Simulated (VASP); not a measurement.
Take PtSe2 (1T layered), without spin-orbit terms, in VASP with PAW potentials, and its band gap. Without a dispersion term in the relaxation, distances and binding between the weakly bound layers, chains or molecules are unreliable, and so is what depends on them.

### Question
One run gives 0 (metallic) eV. Which level is it?
(A) RPBE (own cell)
(B) AM05 (own cell)
(C) PBE (own cell)
(D) SCAN (own cell)

### Answer
B, AM05 (own cell).  The others give 0.82 (PBE (own cell) [volume +28 % from the start]), 0.65 (SCAN (own cell)), 1.24 (RPBE (own cell) [volume +59 % from the start]).

Only levels that ran to the end are used. Left out are those held back, those with too coarse a band path, GW runs whose mesh misses a band edge, hybrids' fits of cells that aren't cubic and levels without matching references; a question may draw on a part of the rest.

The compound is PtSe2 in the 1T layered structure.
